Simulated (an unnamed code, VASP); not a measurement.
# HfTe2: VASP beside the unnamed code

Wanted: the spread between two codes on one cell, functional and k mesh. The cell is taken from a series of runs on this material, whose earlier steps may have relaxed, scaled, displaced or heated it; both programs get it as it stands.

Method: plane waves, with VASP 6.6.1 beside it; LDA, in the unnamed code.

## 1. Starting point

The cell holds 3 atoms: 1 Hf and 2 Te. Cell: a = 3.802 Å, b = 3.773 Å, c = 31.000 Å, α = 90.0°, β = 90.0°, γ = 120.2°. Vacuum lies along c.

## 2. The unnamed code: zone-centre phonons, LDA

The unnamed code runs on its PAW soft_1 files.

Second derivatives magnify differences that forces hide, and they need a tight electronic threshold.

File input.yaml:

```yaml
crystal:
  lattice:
    - [3.8019208911, 0.0, 0.0]
    - [-1.9009604455, 3.2596344741, 0.0]
    - [0.0, 0.0, 31.0]
  atoms:
    - { symbol: Hf, position: [0.3314973352, 0.6629946704, 0.3225806452] }
    - { symbol: Te, position: [0.6675846657, 0.3351693314, 0.3818403022] }
    - { symbol: Te, position: [0.6675846657, 0.3351693314, 0.2633209881] }
  periodic: [true, true, false]
kpoints:
  mp_grid: { grid: [12, 12, 1] }
hamiltonian:
  xc: lda
  pseudopotentials: { kind: paw, paw: { folder: soft_1 }, xc_functional: pbe }
scf:
  occupations: { method: gaussian, width: 0.02 }
output:
  eigenvalues: true
phonons:
  method: dfpt
```

The run is started by

```
$ dft run input.yaml --threads 4 --pin off --max-ram 16384MiB --backend cpu --events-out ev --progress --plain --runs-dir out
```

Numbers of over 12 decimals in the logs are rounded to 6 here.

Log:

```text
Warning: crystal.symmetry: narrowed to the stabiliser of the run's FFT grids — unitary ops 4 → 2. A phonons.method: dfpt run fills in the rows of the dynamical matrix that it does not solve by its symmetry operations, which is exact only for operations that map its FFT grids onto themselves: filled in by any other, the frequencies could depend on the order in which like atoms are typed, or, by more than the grids' own error, on where the crystal sits among the grids' points. Excluded: 2 operations. The run can therefore solve more perturbations, solve them on more k-points, or both, and cost more. [rest of the remark cut]
Engine: dft, aarch64-unknown-linux-gnu
Pseudopotentials: kind: paw
Pseudopotential: Hf, paw, valence charge 26, recommended cutoff 420 eV (normal), soft_1/Hf.paw
Pseudopotential: Te, paw, valence charge 16, recommended cutoff 420 eV (normal), soft_1/Te.paw
Functional definition: SPW92
  exchange = slater_x
  correlation = pw_c
Crystal: 3 atoms, lattice volume = 384.179 Å³
Basis set: ecut = 420 eV, 7555 PW (Γ), exchange–correlation on 54×54×432 points (8 copies of the dense FFT grid, shifted against one another)
Bands: 35, of which v1, the nominal top of the filled ones, is band 29 counted from 1 (28 counted from 0)
Symmetry: 4 space group operations
k-points: 43 of 144 (irreducible under 2 space group operations, time reversal used)
Non-local potential: Hf, projectors of the file, l = 0: 3, l = 1: 2, l = 2: 2, l = 3: 3
Non-local potential: Te, projectors of the file, l = 0: 2, l = 1: 2, l = 2: 2, l = 3: 1
PAW form: soft (Blöchl's): semilocal exchange-correlation on the pseudo side does not see the compensation charge
PAW frozen core: Hf, regenerated for the run's functional, and the local potential with it (the file was generated under x = pbe(κ = 0.804, μ = 0.219515), c = pbe(β = 0.066725))
PAW frozen core: Te, regenerated for the run's functional, and the local potential with it (the file was generated under x = pbe(κ = 0.804, μ = 0.219515), c = pbe(β = 0.066725))
PAW one-centre angular grid: Hf, 590 points (default); XC on 64 Gauss nodes
PAW one-centre angular grid: Te, 590 points (default); XC on 64 Gauss nodes
Initial density: superposition of atomic densities (neutral atoms: chi_scale 0, normalization atom)
Initial wavefunctions: pseudopotential atomic-orbital guess
Functional: x = slater, c = lda
iter 1 solved again at ethr=1.90e-3 eV; its pass at ethr=3.10e-3 eV (dr2=1.10e0 eV) is discarded
SCF iter   1: F=—  HF=-29134.204604 eV  |F-HF|=—  |Δ(HF+E_count)|=         —  Δρ=1.39e-2  dr2=1.11e0  ethr=1.90e-3  ⟨swp⟩=1.6  Hψ=12058  notcnv=0
preconditioner: auto → Resta (q_TF=auto, 1.991 Å⁻¹)  ε∞=1.9  [insulator: Δε(μ)=0.218 eV  Ē_g=11.172 eV  σ=0.020 eV  W_gap=1.00  n_scr=48 (ndim 8)  ℏωp=10.4 eV  f_vac=0.749  D(μ)=0.00/eV (n_scr^D=0)  ε∞_Penn≈1.9  vacuum switching on, ρ_ref=9.1e-3 e/Å³]
SCF iter   2: F=—  HF=-29133.879233 eV  |F-HF|=—  |Δ(HF+E_count)|=   3.25e-1  Δρ=6.18e-3  dr2=1.40e-1  ethr=1.90e-3  ⟨swp⟩=3.7  Hψ=2846  notcnv=0  defer=3
preconditioner: auto → LDOS  [insulator: Δε(μ)=0.047 eV  Ē_g=11.375 eV  σ=0.020 eV  W_gap=0.89  n_scr=48 (ndim 8)  ℏωp=10.4 eV  f_vac=0.751  D(μ)=0.37/eV (n_scr^D=4)  ε∞_Penn≈1.8  β→1.0]
SCF iter   3: F=—  HF=-29133.863368 eV  |F-HF|=—  |Δ(HF+E_count)|=   1.59e-2  Δρ=2.08e-3  dr2=3.36e-2  ethr=2.42e-4  ⟨swp⟩=5.0  Hψ=3921  notcnv=0  defer=3
SCF iter   4: F=—  HF=-29133.848138 eV  |F-HF|=—  |Δ(HF+E_count)|=   1.52e-2  Δρ=8.76e-4  dr2=3.52e-3  ethr=5.79e-5  ⟨swp⟩=4.1  Hψ=3795  notcnv=0  defer=12
SCF iter   5: F=—  HF=-29133.846862 eV  |F-HF|=—  |Δ(HF+E_count)|=   1.28e-3  Δρ=1.56e-4  dr2=1.17e-4  ethr=6.07e-6  ⟨swp⟩=3.2  Hψ=3738  notcnv=0  defer=15
SCF iter   6: F=—  HF=-29133.846853 eV  |F-HF|=—  |Δ(HF+E_count)|=   8.28e-6  Δρ=5.05e-5  dr2=1.41e-5  ethr=2.01e-7  ⟨swp⟩=3.9  Hψ=3593  notcnv=0  defer=15
SCF iter   7: F=—  HF=-29133.846858 eV  |F-HF|=—  |Δ(HF+E_count)|=   4.19e-6  Δρ=1.53e-5  dr2=9.86e-7  ethr=2.43e-8  ⟨swp⟩=3.5  Hψ=3270  notcnv=0  defer=15
SCF iter   8: F=—  HF=-29133.846937 eV  |F-HF|=—  |Δ(HF+E_count)|=   7.91e-5  Δρ=4.44e-6  dr2=1.40e-7  ethr=1.70e-9  ⟨swp⟩=3.4  Hψ=3427  notcnv=0  defer=15
SCF iter   9: F=—  HF=-29133.846937 eV  |F-HF|=—  |Δ(HF+E_count)|=   3.59e-8  Δρ=1.01e-6  dr2=2.07e-9  ethr=2.42e-10  ⟨swp⟩=3.9  Hψ=3723  notcnv=0  defer=15
SCF iter  10: F=—  HF=-29133.846937 eV  |F-HF|=—  |Δ(HF+E_count)|=   1.78e-8  Δρ=2.74e-7  dr2=1.99e-10  ethr=3.57e-12  ⟨swp⟩=3.1  Hψ=3243  notcnv=0  defer=15
SCF iter  11: F=—  HF=-29133.846937 eV  |F-HF|=—  |Δ(HF+E_count)|=   3.60e-9  Δρ=8.68e-8  dr2=1.95e-11  ethr=1.00e-12  ⟨swp⟩=3.4  Hψ=3307  notcnv=0  defer=15
SCF iter  12: F=-29133.846937 eV  HF=-29133.846937 eV  |F-HF|=1.16e-10  |Δ(HF+E_count)|=   1.28e-9  Δρ=2.51e-8  dr2=2.17e-12  ethr=1.00e-12  ⟨swp⟩=13.8  Hψ=10711  notcnv=0
SCF 1 converged in 12 iterations: F = -29133.846937 eV  dr2 = 2.17e-12
  greatest PAW one-centre occupation: 0.999 electrons in one spin orbital (limit 2), on the Te atom at site 2 (counted from 0), in its partial waves of l = 2
DFPT response loops at Γ: preconditioner auto → none (partly filled bands, converged f_vac=0.754); β = 0.50; Broyden in place of MSR1
SCF converged after 12 iterations
Free energy (F): -29133.846937 eV
Harris-Foulkes:  -29133.846937 eV  (|F-HF|=1.16e-10)
Internal energy: -29133.846679 eV  (E = F + TS)
E sigma→0 (E₀):  -29133.846808 eV
Entropy (-TS):   -0.000258 eV (-0.086 meV/atom)
Fermi energy:    -5.436330 eV
--- Per-component energies (eV) ---
  E_band       = -1581.100378
  E_kinetic    = 756.906354
  E_local      = -159711.052614  (includes V_loc(G=0)·N_el)
  E_nonlocal   = 218.082071
  E_hartree    = 79240.960288
  E_xc         = -507.895794
  E_vxc        = -459.629016  (∫ρ·V_xc dr)
  E_paw        = -16494.453303  (= ΣΔE_a)
  E_vpaw       = -867.327983  (= ΣTr[D̂ρ^β])
  E_aug_tail   = 0.000262  (compensation charges beyond the density's cutoff)
  E_ewald      = 67359.791683
  E_core_change = 3.814372  (= ΣΔE_core)
  E_smearing   = -0.000258  (= −TS)
  E_closure    = -0.000000  (closes the sum)
  Σ components = -29133.846937   (vs F -29133.846937, Δ=0.00e0)
--- Band table (eV; the first three rows and the last of 43) ---
  k-point 0: bands = [... 25 lower, -6.4869, -6.4213, -5.5350, -5.4019, -4.3253, -2.0401, -1.9859 (-1.9859°), -1.9273 (-1.9273°), ... 2 higher]
  k-point 1: bands = [... 25 lower, -6.6592, -6.4346, -5.6926, -5.5681, -4.3615, -2.1981, -2.1666, -2.0313, ... 2 higher]
  k-point 2: bands = [... 25 lower, -6.9650, -6.2978, -6.0582, -5.9552, -4.5512, -2.5591, -2.2712, -2.2434, ... 2 higher]
  k-point 42: bands = [... 25 lower, -8.2831, -7.6442, -7.5706, -6.2756, -4.7050, -2.5626, -2.1262, -1.7958, ... 2 higher]
  ° read free of the cell's end (the report's vacuum.weakly_bound_levels)
--- Phonons (Γ-DFPT): 9 representative perturbations + reference, on 43 of 144 k-points (Σ response iterations 38) ---
  ASR residual: 2.972e-4 → 0.000e0 eV/Å²; symmetrization residual: 1.088e-5 eV/Å²
  The last average, over the group as it would stand without the narrowing to the FFT grids, took up to 6.967e-5 eV/Å² of the zone centre's force constants
  ASR residual per site (eV/Å²): 2.97e-4 1.83e-4 1.38e-4
  Γ frequencies (cm⁻¹): 0.00 0.00 0.00 59.14 64.53 82.01 116.74 160.17 182.71
  non-analytic LO–TO correction: not included (Born effective charges unavailable; polar crystals: no LO–TO splitting at Γ)
```

Wall time 2.8 min (4 threads of Arm Neoverse V2, shared host); peak memory 1.9 GiB.

In the SCF lines HF is the Harris–Foulkes energy and dr2 the Hartree energy of the density residual, in eV; the loop may stop once dr2 is under the threshold and the program's other checks hold. Hψ counts applications of the Hamiltonian.

[end of part 1 of 2]

[Lines on the potential files, build, host, timing and source positions are cut from VASP's logs without a mark.]

[Logs are printed without paths, hosts, clocks, repeated set-up lines and the standing remarks that a program may print on its own settings, such as how far it seeks lower states.]

[Hosts, paths, dates, database ids (printed as entryN), source tags and the programs' standing remarks are cut or masked in the printed files.]

[VASP runs that did not converge can be left out without a line of their own.]
